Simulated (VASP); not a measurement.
Method: PBEsol GGA, VASP's PBE PAW potentials (set 64) (plane waves; VASP 6.6.1).

The input files of a VASP run:

KPOINTS:
```
Automatic mesh
0
Gamma
6 6 4
0 0 0
```

### POSCAR
```
CdSe
1
    2.1504413574    -3.7246734532     0.0000000000
    2.1504413574     3.7246734532    -0.0000000000
   -0.0000000000     0.0000000000     7.0129701318
Cd Se
2 2
Direct
  0.6841052807   0.3507712807   0.4999720194
  0.3333330000   0.6666670000   0.9999720194
  0.6666670000   0.3333330000   0.8760279806
  0.3333330000   0.6666670000   0.3760279806
```

### INCAR
```
SYSTEM = CdSe
PREC = Accurate
ENCUT = 480
EDIFF = 1E-7
NELM = 100
ALGO = Normal
LREAL = .FALSE.
LASPH = .TRUE.
ISMEAR = 0
SIGMA = 0.05
GGA = PS
LMAXMIX = 4
LWAVE = .FALSE.
LCHARG = .FALSE.
ISIF = 2
```

POTCAR, in this order: Cd Se (PBE.64 set). Program: vasp_std.

The resulting files:

**OSZICAR**
```
       N       E                     dE             d eps       ncg     rms          rms(c)
DAV:   1     0.233394299047E+03    0.23339E+03   -0.16688E+04  3344   0.139E+03
DAV:   2    -0.340143291842E+00   -0.23373E+03   -0.22886E+03  3740   0.340E+02
DAV:   3    -0.129845379945E+02   -0.12644E+02   -0.12592E+02  4004   0.793E+01
DAV:   4    -0.130947188188E+02   -0.11018E+00   -0.11013E+00  3668   0.724E+00
DAV:   5    -0.130956160628E+02   -0.89724E-03   -0.89721E-03  4064   0.607E-01    0.889E+00
DAV:   6    -0.123730123320E+02    0.72260E+00   -0.17288E+00  4234   0.143E+01    0.695E+00
DAV:   7    -0.123373222472E+02    0.35690E-01   -0.57535E-01  3752   0.438E+00    0.283E+00
DAV:   8    -0.123327456846E+02    0.45766E-02   -0.72471E-02  3482   0.311E+00    0.393E-01
DAV:   9    -0.123320551402E+02    0.69054E-03   -0.10559E-02  3686   0.137E+00    0.133E-01
DAV:  10    -0.123320555357E+02   -0.39550E-06   -0.90643E-04  3812   0.374E-01    0.670E-02
DAV:  11    -0.123321253535E+02   -0.69818E-04   -0.19869E-04  3548   0.105E-01    0.207E-02
DAV:  12    -0.123321107708E+02    0.14583E-04   -0.93624E-05  4208   0.104E-01    0.817E-03
DAV:  13    -0.123321127131E+02   -0.19423E-05   -0.10559E-05  3458   0.240E-02    0.594E-03
DAV:  14    -0.123321124793E+02    0.23374E-06   -0.12244E-06  4112   0.738E-03    0.256E-03
DAV:  15    -0.123321126493E+02   -0.16994E-06   -0.11949E-07  2318   0.278E-03    0.875E-04
DAV:  16    -0.123321126158E+02    0.33518E-07   -0.20609E-08  2356   0.822E-04
   1 F= -.12332113E+02 E0= -.12332113E+02  d E =-.511868E-13
```

File OUTCAR:
```
------------------------ aborting loop because EDIFF is reached ----------------------------------------
  FORCE on cell =-STRESS in cart. coord.  units (eV):
  Direction    XX          YY          ZZ          XY          YZ          ZX
  --------------------------------------------------------------------------------------
  Total        0.3817008      0.3247012      0.2878734     -0.4044236      0.0374845     -0.2955683
  in kB        5.4435959      4.6307005      4.1054830     -5.7676550      0.5345817     -4.2152237
  external PRESSURE =       4.7265931 kB  Pullay stress =       0.0000000 kB
  volume of cell :      112.34
      direct lattice vectors                 reciprocal lattice vectors
     2.150441357 -3.724673453  0.000000000     0.232510409 -0.134239956  0.000000000
     2.150441357  3.724673453  0.000000000     0.232510409  0.134239956  0.000000000
     0.000000000  0.000000000  7.012970132     0.000000000  0.000000000  0.142592936
 POSITION                                       TOTAL-FORCE (eV/Angst)
 -----------------------------------------------------------------------------------
      2.22544     -1.24156      3.50629        -0.371552      0.041369      0.037130
      2.15044      1.24156      7.01277        -0.011212     -0.000505      0.007739
      2.15044     -1.24156      6.14356         0.005644      0.001329     -0.012641
      2.15044      1.24156      2.63707         0.377120     -0.042194     -0.032228
 -----------------------------------------------------------------------------------
    total drift:                               -0.000002      0.000062      0.000057
  FREE ENERGIE OF THE ION-ELECTRON SYSTEM (eV)
  ---------------------------------------------------
  free  energy   TOTEN  =       -12.3321126158 eV

  energy  without entropy=      -12.3321126158  energy(sigma->0) =      -12.33211262
```
(Selected blocks of OUTCAR.)

The compound is CdSe in the wurtzite structure. This cell was strained or had an atom moved on purpose.
